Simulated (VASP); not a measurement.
Input:

```
CELL_PARAMETERS angstrom
      4.64512     0.00000     0.00000
      0.00000     4.64512     0.00000
      0.00000     0.00000     2.96924
ATOMIC_POSITIONS crystal
  Ti 0.00000 0.00000 0.00000
  Ti 0.50000 0.50000 0.50000
  O  0.30495 0.30495 0.00000
  O  0.80495 0.19505 0.50000
  O  0.19505 0.80495 0.50000
  O  0.69505 0.69505 0.00000
```

All values below come from PBE GGA, VASP's PBE PAW potentials (set 64) (plane waves; VASP 6.6.1). Run with 600 eV cut-off, 8×8×10 Γ-centred mesh, Gaussian smearing of 0.050 eV, potentials Ti_sv O.

Each row applies one change to this cell, which was relaxed at other settings and keeps the small stress of the first row; at a fixed cut-off the stress holds a Pulay part, so it need not integrate to ΔE exactly. Stress is in GPa, positive when the cell is compressed; gaps are those on the k-mesh, and 0.00 means metallic.

```csv
change,ΔE (meV/atom),σxx,σyy,σzz,"largest shear component, with its sign (GPa)",largest force (eV/Å),gap (eV)
none,0.0,-0.18,-0.18,-0.42,0.00,0.009,1.82
shear strain γ_yz = +0.5 % with the ions relaxed,0.1,-0.17,-0.17,-0.40,-0.58,0.000,1.82
shear strain γ_yz = -0.5 % with the ions relaxed,0.1,-0.17,-0.17,-0.40,0.58,0.000,1.82
shear strain γ_yz = +1.0 % with the ions relaxed,0.4,-0.15,-0.15,-0.39,-1.15,0.004,1.82
shear strain γ_yz = -1.0 % with the ions relaxed,0.4,-0.15,-0.15,-0.39,1.15,0.004,1.82
shear strain γ_yz = +1.5 % with the ions relaxed,0.9,-0.15,-0.15,-0.40,-1.73,0.001,1.82
shear strain γ_yz = -1.5 % with the ions relaxed,0.9,-0.15,-0.15,-0.40,1.73,0.001,1.82
shear strain γ_yz = +2.0 % with the ions relaxed,1.5,-0.15,-0.14,-0.41,-2.30,0.003,1.82
shear strain γ_yz = -2.0 % with the ions relaxed,1.5,-0.15,-0.14,-0.41,2.30,0.003,1.82
shear strain γ_yz = +2.5 % with the ions relaxed,2.4,-0.12,-0.11,-0.40,-2.88,0.001,1.82
shear strain γ_yz = -2.5 % with the ions relaxed,2.4,-0.12,-0.11,-0.40,2.88,0.001,1.82
shear strain γ_yz = +3.0 % with the ions relaxed,3.4,-0.10,-0.08,-0.40,-3.45,0.002,1.81
shear strain γ_yz = -3.0 % with the ions relaxed,3.4,-0.10,-0.08,-0.40,3.45,0.002,1.81
```

Failed runs are left out, and for metals the shear rows, which the mesh's noise covers.

The compound is TiO2 in the rutile structure.
